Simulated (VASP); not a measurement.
OSZICAR of a VASP run on Li2S (antifluorite):

**OSZICAR**
```
       N       E                     dE             d eps       ncg     rms          rms(c)
DAV:   1     0.440497088937E+02    0.44050E+02   -0.58908E+03   400   0.117E+03
DAV:   2    -0.290664717094E+01   -0.46956E+02   -0.45586E+02   504   0.197E+02
DAV:   3    -0.883910567664E+01   -0.59325E+01   -0.59163E+01   652   0.591E+01
DAV:   4    -0.929451619600E+01   -0.45541E+00   -0.45478E+00   616   0.152E+01
DAV:   5    -0.930144288283E+01   -0.69267E-02   -0.69260E-02   596   0.215E+00    0.347E+00
DAV:   6    -0.892108972249E+01    0.38035E+00   -0.91981E-01   436   0.428E+00    0.266E+00
DAV:   7    -0.890699387583E+01    0.14096E-01   -0.22523E-01   550   0.234E+00    0.194E+00
DAV:   8    -0.891742989158E+01   -0.10436E-01   -0.38975E-02   522   0.150E+00    0.667E-01
DAV:   9    -0.891614685118E+01    0.12830E-02   -0.47228E-03   504   0.379E-01    0.197E-01
DAV:  10    -0.891651305113E+01   -0.36620E-03   -0.82764E-04   440   0.210E-01    0.113E-01
DAV:  11    -0.891651444470E+01   -0.13936E-05   -0.57398E-05   614   0.673E-02    0.445E-02
DAV:  12    -0.891651670210E+01   -0.22574E-05   -0.12972E-05   432   0.252E-02    0.160E-02
DAV:  13    -0.891651646392E+01    0.23818E-06   -0.34742E-07   562   0.763E-03    0.573E-03
DAV:  14    -0.891651646808E+01   -0.41507E-08   -0.49626E-08   392   0.250E-03
   1 F= -.89165165E+01 E0= -.89165165E+01  d E =-.185971E-12
```

Question: Which electronic solver shows in the log?

Answer: It is blocked Davidson (ALGO = Normal, or the opening steps of other solvers). The INCAR had ALGO = Normal.

Question: Can the final energy be trusted as converged?

Answer: The calculation finished and met its thresholds. It stopped with EDIFF = 1E-7, NELM = 100 (optB88-vdW, plane waves, VASP's PBE PAW potentials (set 64)).

The compound is Li2S in the antifluorite structure. This cell is one point of a volume scan, at 1.06 of the reference volume.
